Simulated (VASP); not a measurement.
# YScSb2 (alpha-NaFeO2 type (invented)) (R-3m) in VASP: notebook, part 2 of 2

VASP 6.6.1.

## 3. Relaxation of cell and atoms, PBE

This run uses another cell than the first one, of 27.61 Å³/atom.

File INCAR:

```
PREC = Accurate
ENCUT = 600
EDIFF = 1E-6
ISMEAR = 0
SIGMA = 0.1
LREAL = False
LASPH = True
NELM = 100
ALGO = Normal
ISIF = 3
LWAVE = False
LCHARG = False
GGA = PE
IBRION = 2
NSW = 100
EDIFFG = -0.05
```

File KPOINTS:

```
Automatic mesh
0
Gamma
  6 6 6
```

File POSCAR:

```
YScSb2
1.0
    2.1372300000      1.2339300000      6.9801650000
   -2.1372300000      1.2339300000      6.9801650000
    0.0000000000     -2.4678610000      6.9801650000
Sc Y Sb
1 1 2
Direct
    1.0000000000      0.0000000000      0.0000000000
    0.5000000000      0.5000000000      0.5000000000
    0.2500000000      0.2500000000      0.2500000000
    0.7500000000      0.7500000000      0.7500000000
```

Potentials or basis: VASP PAW PBE potentials, release 64 (Sc_sv, Y_sv, Sb).

Started as:

```console
$ cat potpaw_PBE.64/Sc_sv/POTCAR potpaw_PBE.64/Y_sv/POTCAR potpaw_PBE.64/Sb/POTCAR > POTCAR
$ mpirun -np 1 vasp_std > vasp.out
```

OUTCAR:

```text
PREC = Accurate
   ENCUT = 600
   EDIFF = 1E-6
   ISMEAR = 0
   LREAL = False
   LASPH = True
   NELM = 100
   ISIF = 3
   GGA = PE
   IBRION = 2
   NSW = 100
   EDIFFG = -0.05

 ion  position               nearest neighbor table
   1  0.000  0.000  0.000-   4 3.02   4 3.02   3 3.02   3 3.02   4 3.02   3 3.02
   2  0.500  0.500  0.500-   3 3.02   3 3.02   4 3.02   4 3.02   3 3.02   4 3.02
   3  0.250  0.250  0.250-   1 3.02   1 3.02   2 3.02   2 3.02   1 3.02   2 3.02
   4  0.750  0.750  0.750-   2 3.02   2 3.02   1 3.02   1 3.02   2 3.02   1 3.02

  LATTYP: Found a trigonal (rhomboedric) cell.
 ALAT       =     7.4035828316
 COS(alpha) =     0.8333333759

  Lattice vectors:

 A1 = (   2.1372300000,   1.2339300000,   6.9801650000)
 A2 = (  -2.1372300000,   1.2339300000,   6.9801650000)
 A3 = (   0.0000000000,  -2.4678610000,   6.9801650000)
[... 338 lines left out ...]
  free energy    TOTEN  =       -25.15044331 eV

  energy without entropy =      -25.14799333  energy(sigma->0) =      -25.14921832

 E-fermi :   5.4226     XC(G=0):  -9.7896

 val. band max:        5.3177014427   @ k =   0.3333   0.1667   0.1667
 cond. band min:       5.4963650125   @ k =  -0.3333  -0.3333   0.1667
 fundamental gap:      0.1786635698
 Fermi energy:         5.4226165852

 k-point     1 :       0.0000    0.0000    0.0000
  band No.  band energies     occupation
      1     -44.4972      2.00000
      2     -37.4185      2.00000
      3     -23.1195      2.00000
      4     -23.1152      2.00000
      5     -23.1152      2.00000
      6     -17.4493      2.00000
[... 541 lines left out ...]
     19       7.4012      0.00000
     20       7.9046      0.00000

 [... further k-points ...]

------------------------ aborting loop because EDIFF is reached ----------------------------------------

  FORCE on cell =-STRESS in cart. coord.  units (eV):
  Direction    XX          YY          ZZ          XY          YZ          ZX
  --------------------------------------------------------------------------------------
  -------------------------------------------------------------------------------------
  Total       -0.0494959     -0.0494959      0.0459163      0.0000000     -0.0000000      0.0000000
  in kB       -0.7162352     -0.7162353      0.6644355      0.0000000     -0.0000000      0.0000000
  external PRESSURE =      -0.2560117 kB  Pullay stress =       0.0000000 kB
[... 19 lines left out ...]
  FREE ENERGIE OF THE ION-ELECTRON SYSTEM (eV)
  ---------------------------------------------------
  free  energy   TOTEN  =       -25.1504433128 eV

  energy  without entropy=      -25.1479933251  energy(sigma->0) =      -25.14921832

 reached required accuracy - stopping structural energy minimisation
```

Wall time 7.7 min (1 thread of Intel Xeon 6975P-C (Granite Rapids), shared host); peak memory 0.65 GiB.

What came out:

```
Free energy                           : -25.1504 eV
Relaxed volume                        : 27.68 Å³/atom
Relaxed cell                          : a = 7.370 Å, b = 7.370 Å, c = 7.370 Å, α = 33.86°, β = 33.86°, γ = 33.86°
Space group after relaxing (to 0.1 Å) : R-3m (No. 166)
Energy gained by relaxing             : 24.3 meV/atom
Ionic steps                           : 5
Pressure after relaxing               : 0.0 GPa
Largest force after relaxing          : 0.011 eV/Å
Band gap on the k mesh                : zero (bands 16 and 17 overlap by 1.34 eV)
```

Forces in eV/Å, atoms in the order of the input:
```
Sc   0.000  0.000  0.000
Y    0.000  0.000  0.000
Sb   0.000  0.000 -0.011
Sb   0.000  0.000  0.011
```

Stress tensor (GPa, compression positive):
```
-0.07  0.00  0.00
 0.00 -0.07  0.00
 0.00  0.00  0.07
```

Step by step:
```tsv
step	energy change (eV)	largest force (eV/Å)	pressure (GPa)	volume (Å³)
1	0.0000	0.9079	0.52	110.45
2	-0.0628	0.5138	-0.49	111.87
3	-0.0828	0.1394	-1.38	113.32
4	-0.0927	0.1015	0.77	109.33
5	-0.0971	0.0113	-0.03	110.72
```

Final structure:
```xyz
4
Lattice="2.1459 1.2389 6.9409 -2.1459 1.2389 6.9409 0.0000 -2.4779 6.9409" Properties=species:S:1:pos:R:3 pbc="T T T"
Sc    0.0000    0.0000    0.0000
Y     0.0000    0.0000   10.4113
Sb    0.0000    0.0000    5.3129
Sb    0.0000    0.0000   15.5096
```

Levels at points of the mesh, in eV from the Fermi level:
| k point | band 13 | band 14 | band 15 | band 16 | band 17 | band 18 | band 19 | band 20 |
| --- | --- | --- | --- | --- | --- | --- | --- | --- |
| (0.00, 0.00, 0.00) | -1.67 | 0.94 | 0.94 | 0.96 | 0.96 | 1.01 | 1.09 | 1.41 |
| (0.50, 0.00, 0.00) | -2.28 | -1.87 | -1.44 | -1.17 | 1.07 | 1.28 | 1.95 | 2.03 |
| (0.50, 0.50, 0.00) | -1.63 | -1.59 | -0.83 | -0.70 | -0.38 | 1.83 | 2.01 | 2.20 |
| (0.50, 0.50, 0.50) | -1.03 | -1.03 | -0.82 | -0.82 | 1.31 | 1.31 | 1.60 | 1.93 |

Caveat: spin-orbit coupling is left out, which moves the levels of the heavy elements.

The gap in the log of VASP goes by the Fermi energy; the results here count the filled bands.